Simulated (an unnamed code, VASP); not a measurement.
# Cross-check of TaSeS (2H-TaSSe, 1 layer) between VASP and the unnamed code, part 2 of 2

Wanted: the spread between two codes on one cell, functional and k mesh. Of the first pair: The structure shown is the start of the unnamed-code relaxation below; VASP solves that cell, so the two are compared at the walk's first step.

VASP 6.6.1 and the unnamed code.

So far: Set-up; the unnamed code: relaxation, PBE; VASP: single point, PBE, start cell, pair 1.

## (3) VASP: single point, PBE, start cell, pair 1 (continued)

Level of this step: PBE; plane waves and PAW (Se, Ta_pv, S) (VASP).

Numbers of over 12 decimals in the logs are rounded to 6 here.

Parts of OUTCAR (step 3):

```text
ion  position               nearest neighbor table
   1  0.333  0.667  0.412-   2 2.75   2 2.75   2 2.75
   2  0.000  0.000  0.505-   3 2.60   3 2.60   3 2.60   1 2.75   1 2.75   1 2.75
   3  0.333  0.667  0.588-   2 2.60   2 2.60   2 2.60

  LATTYP: Found a hexagonal cell.
 ALAT       =     3.4050000000
 C/A-ratio  =     6.0571330396

 Subroutine GETGRP returns: Found  6 space group operations
 (whereof  6 operations were pure point group operations)

The static configuration has the point symmetry C_3v.

 Found     19 irreducible k-points:

   k-points           NKPTS =     19   k-points in BZ     NKDIM =     19   number of bands    NBANDS=     17

   dimension x,y,z NGX =    24 NGY =   24 NGZ =  140
   dimension x,y,z NGXF=    48 NGYF=   48 NGZF=  280

   ENCUT  =  400.0 eV  29.40 Ry    5.42 a.u.   5.55  5.55 33.63*2*pi/ulx,y,z

   NELECT =      23.0000    total number of electrons

 k-points in reciprocal lattice and weights: Automatic mesh
   0.00000000  0.00000000  0.00000000       0.007
   0.08333333  0.00000000  0.00000000       0.042
   0.16666667  0.00000000  0.00000000       0.042
   0.25000000  0.00000000  0.00000000       0.042
   0.33333333  0.00000000  0.00000000       0.042
   0.41666667 -0.00000000  0.00000000       0.042
   0.50000000  0.00000000  0.00000000       0.021
   0.08333333  0.08333333  0.00000000       0.042
   0.16666667  0.08333333  0.00000000       0.083
[...]
0.33333333  0.25000000  0.00000000       0.083
   0.33333333  0.33333333  0.00000000       0.014

 dipolmoment           0.000000      0.000000      0.024032 electrons x Angstroem

 average (electrostatic) potential at core
       1 -60.3319       2 -45.9155       3 -93.7113

 E-fermi :  -2.5270

 k-point     1 :       0.0000    0.0000    0.0000
  band No.  band energies     occupation
    ...
      7      -4.5626      2.00000
      8      -4.1172      2.00000
      9      -4.1172      2.00000
     10      -2.8115      1.99327
     11      -2.8115      1.99327
     12      -2.2229      0.00456
     13       0.2249      0.00000
     14       0.2249      0.00000
     15       0.5270      0.00000
     16       0.5270      0.00000
    ...

 k-point     2 :       0.0833    0.0000    0.0000
  band No.  band energies     occupation
    ...
      7      -4.7009      2.00000
      8      -4.3189      2.00000
      9      -4.0835      2.00000
     10      -3.0542      1.99995
     11      -2.9263      1.99932
     12      -2.2443      0.00698
     13      -0.0510      0.00000
     14       0.1715      0.00000
     15       0.4200      0.00000
     16       0.6743      0.00000
    ...

 k-point     3 :       0.1667    0.0000    0.0000
  band No.  band energies     occupation
    ...
      7      -5.2343      2.00000
      8      -4.6887      2.00000
      9      -4.0594      2.00000
     10      -3.6288      2.00000
     11      -3.1220      1.99999
     12      -2.3920      0.12583
     13      -0.4050      0.00000
     14       0.0789      0.00000
     15       0.4243      0.00000
     16       1.0020      0.00000
    ...

  Total       -2.4258529     -2.4258520     -9.0501275     -0.0000000      0.0000000      0.0000000
  in kB      -18.7683467    -18.7683403    -70.0190572     -0.0000000      0.0000000      0.0000000
  external PRESSURE =     -35.8519147 kB  Pullay stress =       0.0000000 kB

  energy-cutoff  :      400.00
  volume of cell :      207.09
      direct lattice vectors                 reciprocal lattice vectors
     3.405000000  0.000000000  0.000000000     0.293685756  0.169559579  0.000000000
    -1.702500000  2.948816000  0.000000000     0.000000000  0.339119158  0.000000000
     0.000000000  0.000000000 20.624538000     0.000000000  0.000000000  0.048485935

 POSITION                                       TOTAL-FORCE (eV/Angst)
 -----------------------------------------------------------------------------------
      0.00000      1.96588      8.50000        -0.000000      0.000000      2.463160
      0.00000      0.00000     10.42297        -0.000000     -0.000000      0.059706
      0.00000      1.96588     12.12454         0.000000      0.000000     -2.522866
 -----------------------------------------------------------------------------------
    total drift:                               -0.000000     -0.000595     -0.000262

  FREE ENERGIE OF THE ION-ELECTRON SYSTEM (eV)
  ---------------------------------------------------
  free  energy   TOTEN  =       -21.7189425266 eV

  energy  without entropy=      -21.6924504225  energy(sigma->0) =      -21.70569647

 vacuum level on the upper side and lower side of the slab         3.192         2.759

 total charge
# of ion       s       p       d       tot
------------------------------------------
    1        1.478   2.277   0.038   3.793
    2        0.270   6.144   2.154   8.568
    3        1.357   2.301   0.000   3.659
--------------------------------------------------
tot          3.106  10.722   2.191  16.019

[... 3 further parts left out ...]
```

This run has no spin polarisation. Its electron count is odd, so without a moment it is a metal by construction.

## (4) Comparison

Known differences besides the potentials themselves: the data sets hold 35 valence electrons in the unnamed code (on its default PAW (the set named soft_2) files) and 23 in VASP; the cutoff is 420 eV in the unnamed code and 400 eV in VASP. Total energies have different zeros and are not compared.

Forces (eV/Å; atoms numbered as in POSCAR):

```
atom       unnamed x, y, z          VASP x, y, z
 Se1   0.000, 0.000, 2.478   0.000, 0.000, 2.463
 Ta2   0.000, 0.000, 0.046   0.000, 0.000, 0.060
  S3  0.000, 0.000, -2.525  0.000, 0.000, -2.523
```

The forces differ by 6.8 meV/Å r.m.s., which is 0.6 % of the r.m.s. force of 1.175 eV/Å (both taken over all components). Where the cell holds vacuum, a pressure given here is an average over it and none of the material.

## (5) the unnamed code: relaxation, PBE

This run makes the geometry at which the two programs are then compared.

The structure compared here is the end of the unnamed-code relaxation.

This is the run of step 2 again, met here at its other cell.

## (6) VASP: single point, PBE, cell relaxed in part, pair 2

The same cell, functional, mesh and smearing now go to VASP, with its own data sets.

Input file INCAR:

```
SYSTEM = TaSeS
PREC = Accurate
ENCUT = 500
EDIFF = 1E-06
NELM = 120
ISMEAR = -1
SIGMA = 0.05
LREAL = .FALSE.
ALGO = Normal
GGA = PE
NBANDS = 17
LASPH = .TRUE.
LORBIT = 11
LWAVE = .FALSE.
LCHARG = .FALSE.
ISIF = 2
LDIPOL = .TRUE.
IDIPOL = 3
DIPOL = 0.5 0.5 0.502
LVHAR = .TRUE.
GGA_COMPAT = .FALSE.
NELMDL = -8
```

Input file POSCAR:

```
TaSeS
1.0
    3.4064550256      0.0000000000      0.0000000000
   -1.7032275128      2.9500765891      0.0000000000
    0.0000000000      0.0000000000     20.6245384144
Se Ta S
1 1 1
Direct
    0.3333333333      0.6666666667      0.4216392812
    0.0000000000      0.0000000000      0.5053131989
    0.3333333333      0.6666666667      0.5784150946
```

Input file KPOINTS:

```
Automatic mesh
0
Gamma
12 12 1
0 0 0
```

PAW data sets: Se, Ta_pv and S (PBE family, release 64).

Command:

```bash
> mpirun -np 1 vasp_std
```

Log:

```text
[... set-up lines as in an earlier step ...]
 entering main loop
       N       E                     dE             d eps       ncg     rms          rms(c)
DAV:   1     0.127951899424E+03    0.12795E+03   -0.10212E+04   806   0.981E+02
DAV:   2    -0.107203165977E+02   -0.13867E+03   -0.13655E+03   844   0.201E+02
DAV:   3    -0.234548618013E+02   -0.12735E+02   -0.12677E+02   917   0.608E+01
DAV:   4    -0.236524128547E+02   -0.19755E+00   -0.19696E+00   975   0.871E+00
[...]
DAV:  21    -0.222432605699E+02   -0.14794E-04   -0.51998E-07   729   0.327E-03    0.183E-03
DAV:  22    -0.222432734822E+02   -0.12912E-04   -0.51448E-07   659   0.235E-03    0.936E-04
DAV:  23    -0.222432743799E+02   -0.89772E-06   -0.30682E-07   686   0.154E-03
   1 F= -.22243274E+02 E0= -.22232869E+02  d E =-.208117E-01
```

Parts of OUTCAR (step 6):

```text
  Total        0.0267629      0.0267629      0.0519067     -0.0000000      0.0000000      0.0000000
  in kB        0.2068823      0.2068823      0.4012492     -0.0000000      0.0000000      0.0000000
  external PRESSURE =       0.2716713 kB  Pullay stress =       0.0000000 kB

 POSITION                                       TOTAL-FORCE (eV/Angst)
 -----------------------------------------------------------------------------------
     -0.00000      1.96672      8.69612        -0.000000      0.000000     -0.030019
      0.00000      0.00000     10.42185         0.000000      0.000000      0.018960
     -0.00000      1.96672     11.92954         0.000000     -0.000000      0.011059
 -----------------------------------------------------------------------------------
    total drift:                                0.000000     -0.000000      0.000197

  FREE ENERGIE OF THE ION-ELECTRON SYSTEM (eV)
  ---------------------------------------------------
  free  energy   TOTEN  =       -22.2432743799 eV

  energy  without entropy=      -22.2224626468  energy(sigma->0) =      -22.23286851

[... 1 part as in an earlier step ...]

[... 2 further parts left out ...]
[key lines of the parts left out:]
E-fermi :  -2.6020
```

## (7) Differences

What differs besides the data sets and the points named for the pairs above, as far as they apply: the data sets hold 35 valence electrons in the unnamed code (on its default PAW (the set named soft_2) files) and 23 in VASP; the cutoff is 420 eV in the unnamed code and 500 eV in VASP; the unnamed code's pressure holds a Pulay correction, VASP's none. Total energies have different zeros and are not compared.

The two programs side by side:

```csv
quantity,unnamed code,VASP,difference
pressure (GPa),0.00,0.03,-0.03
"work function, lower of the two faces (eV)",5.47,5.48,-0.01
"work function, higher of the two faces (eV)",5.72,5.71,+0.01
```

The largest component of a force difference here is 30 meV/Å. Where the cell holds vacuum, a pressure given here is an average over it and none of the material.

## (8) Summary of results

| Property | Result |
| --- | --- |
| r.m.s. force difference (single point, PBE, start cell, pair 1) | 0.58 % of the r.m.s. force |
| r.m.s. force difference (single point, PBE, cell relaxed in part, pair 2) | 12 meV/Å |

**Reading.** The r.m.s. force difference is 12 meV/Å (single point, PBE, cell relaxed in part, pair 2), at about the 12 meV/Å picked in this series as the mark of a large difference. The data sets hold unlike numbers of valence electrons (35 in the unnamed code and 23 in VASP), so part of the differences may come from the potentials. What causes the difference of the single point, PBE, cell relaxed in part, pair 2 pair stays open here. Such differences can come from data sets, numerical settings and the points named under the comparisons, not from the functional's error against experiment.

[Lines on the potential files, build, host, timing and source positions are cut from VASP's logs without a mark.]

[Logs are printed without paths, hosts, clocks, repeated set-up lines and the standing remarks that a program may print on its own settings, such as how far it seeks lower states.]

[Hosts, paths, dates, database ids (printed as entryN), source tags and the programs' standing remarks are cut or masked in the printed files.]

[VASP runs that did not converge can be left out without a line of their own.]
